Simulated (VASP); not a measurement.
Computed with PBE GGA with D3 dispersion (Becke-Johnson damping), VASP's PBE PAW potentials (set 64) (plane waves; VASP).

VASP input:

POSCAR:
```
Eu
3.7439790
 -0.5773501923   0.5773501923   0.5773501923
  0.5773501923  -0.5773501923   0.5773501923
  0.5773501923   0.5773501923  -0.5773501923
Eu
1
Direct
  0.0000000000   0.0000000000   0.0000000000
```

File KPOINTS:
```
K-points
0
gamma
 12 12 12
0 0 0
```

### INCAR
```
SYSTEM = Eu
PREC = Accurate; ENCUT = 520; LREAL = .FALSE.
LASPH = .TRUE.
EDIFF = 1E-7; NELM = 100; ALGO = Normal
LMAXMIX = 6
ISMEAR = 1; SIGMA = 0.1
GGA = PE; IVDW = 12
ISIF = 2
LWAVE = .FALSE.; LCHARG = .FALSE.
```

POTCAR, in this order: Eu_2 (PBE.64 set). Program: vasp_std.

Output

File OUTCAR:
```
 ion  position               nearest neighbor table
   1  0.000  0.000  0.000-
  LATTYP: Found a body centered cubic cell.
 ALAT       =     4.3231739916
 Subroutine PRICEL returns:
 Original cell was already a primitive cell.
 Subroutine GETGRP returns: Found 48 space group operations
The static configuration has the point symmetry O_h .
The dynamic configuration has the point symmetry O_h .
 Subroutine INISYM returns: Found 48 space group operations
 Subroutine IBZKPT returns following result:
 Found     72 irreducible k-points:

 Following reciprocal coordinates:
            Coordinates               Weight
  0.000000  0.000000  0.000000      1.000000
  0.083333  0.000000  0.000000     12.000000
  0.166667  0.000000  0.000000     12.000000
  0.250000  0.000000  0.000000     12.000000
  0.333333  0.000000  0.000000     12.000000
  0.416667  0.000000  0.000000     12.000000
  0.500000  0.000000  0.000000      6.000000
  0.083333  0.083333  0.000000     24.000000
  0.166667  0.083333  0.000000     48.000000
  0.250000  0.083333  0.000000     48.000000
...
```

OSZICAR:
```
       N       E                     dE             d eps       ncg     rms          rms(c)
DAV:   1     0.103095455234E+02    0.10310E+02   -0.38107E+03  1168   0.832E+02
DAV:   2    -0.159792027812E+01   -0.11907E+02   -0.11811E+02  1576   0.110E+02
DAV:   3    -0.182018034091E+01   -0.22226E+00   -0.20849E+00  1536   0.111E+01
DAV:   4    -0.182378291864E+01   -0.36026E-02   -0.36035E-02  1888   0.156E+00
DAV:   5    -0.182379078485E+01   -0.78662E-05   -0.78662E-05  1560   0.668E-02    0.741E+00
DAV:   6    -0.183871568305E+01   -0.14925E-01   -0.16671E-03  1792   0.488E-01    0.441E+00
DAV:   7    -0.184765124283E+01   -0.89356E-02   -0.38392E-03  1688   0.694E-01    0.628E-02
DAV:   8    -0.184767015705E+01   -0.18914E-04   -0.12091E-04  1904   0.942E-02    0.201E-02
DAV:   9    -0.184767550611E+01   -0.53491E-05   -0.95712E-06  1832   0.274E-02    0.642E-03
DAV:  10    -0.184767525115E+01    0.25496E-06   -0.14577E-06  1744   0.949E-03    0.103E-03
DAV:  11    -0.184767533427E+01   -0.83119E-07   -0.27340E-08   872   0.156E-03
   1 F= -.21387264E+01 E0= -.21387854E+01  d E =0.176902E-03
```

**OUTCAR**
```
------------------------ aborting loop because EDIFF is reached ----------------------------------------
 Edisp (eV)   -0.29105
  FORCE on cell =-STRESS in cart. coord.  units (eV):
  Direction    XX          YY          ZZ          XY          YZ          ZX
  --------------------------------------------------------------------------------------
  Total       0.03441     0.03441     0.03441     0.00000     0.00000    -0.00000
  in kB       1.36478     1.36478     1.36478     0.00000     0.00000    -0.00000
  external pressure =        1.36 kB  Pullay stress =        0.00 kB
  volume of cell :       40.40
      direct lattice vectors                 reciprocal lattice vectors
    -2.161586996  2.161586996  2.161586996     0.000000000  0.231311532  0.231311532
     2.161586996 -2.161586996  2.161586996     0.231311532  0.000000000  0.231311532
     2.161586996  2.161586996 -2.161586996     0.231311532  0.231311532  0.000000000
 POSITION                                       TOTAL-FORCE (eV/Angst)
 -----------------------------------------------------------------------------------
      0.00000      0.00000      0.00000        -0.000000      0.000000      0.000000
 -----------------------------------------------------------------------------------
    total drift:                                0.000000     -0.000000      0.000000
  FREE ENERGIE OF THE ION-ELECTRON SYSTEM (eV)
  ---------------------------------------------------
  free  energy   TOTEN  =        -2.1387264072 eV

  energy  without entropy=       -2.1389033091  energy(sigma->0) =       -2.13878537
```
(Selected blocks of OUTCAR.)

### OUTCAR
```
 val. band max:        2.0702620061   @ k =  -0.4167   0.5000   0.2500

 cond. band min:       2.1215708874   @ k =  -0.4167  -0.4167   0.1667


 Fermi energy:         2.0708267766

 k-point     1 :       0.0000    0.0000    0.0000
  band No.  band energies     occupation
      1     -16.3581      2.00000
      2     -16.3581      2.00000
      3     -16.3581      2.00000
      4      -1.8585      2.00000
      5       4.7053      0.00000
      6       4.7053      0.00000
      7       4.7053      0.00000
      8       6.5446      0.00000

 k-point     2 :       0.0833    0.0000    0.0000
  band No.  band energies     occupation
      1     -16.4008      2.00000
      2     -16.3710      2.00000
      3     -16.3584      2.00000
      4      -1.6841      2.00000
      5       4.5581      0.00000
      6       4.6204      0.00000
      7       4.8810      0.00000
      8       6.3116      0.00000

 k-point     3 :       0.1667    0.0000    0.0000
  band No.  band energies     occupation
      1     -16.5150      2.00000
      2     -16.4062      2.00000
      3     -16.3592      2.00000
      4      -1.1925      2.00000
      5       4.2031      0.00000
      6       4.2522      0.00000
      7       5.3992      0.00000
      8       6.1033      0.00000

 k-point     4 :       0.2500    0.0000    0.0000
  band No.  band energies     occupation
      1     -16.6654      2.00000
      2     -16.4536      2.00000
      3     -16.3602      2.00000
      4      -0.4848      2.00000
      5       3.7074     -0.00000
      6       3.7963     -0.00000
      7       6.2324      0.00000
      8       6.2338      0.00000

 k-point     5 :       0.3333    0.0000    0.0000
  band No.  band energies     occupation
      1     -16.8100      2.00000
      2     -16.5003      2.00000
      3     -16.3614      2.00000
      4       0.2423      2.00000
      5       3.3556     -0.00000
      6       3.4498     -0.00000
      7       6.4660      0.00000
...
```

The 4f electrons are frozen in the core of the lanthanide potential, so the 4f levels and their magnetism are missing. Eu is a metal: the band maximum and minimum printed above are only the mesh levels next to the Fermi energy, not the edges of a gap.

The crystal is elemental Eu in the bcc structure, run without spin polarisation. It was relaxed first, which changed the volume by -16 %.
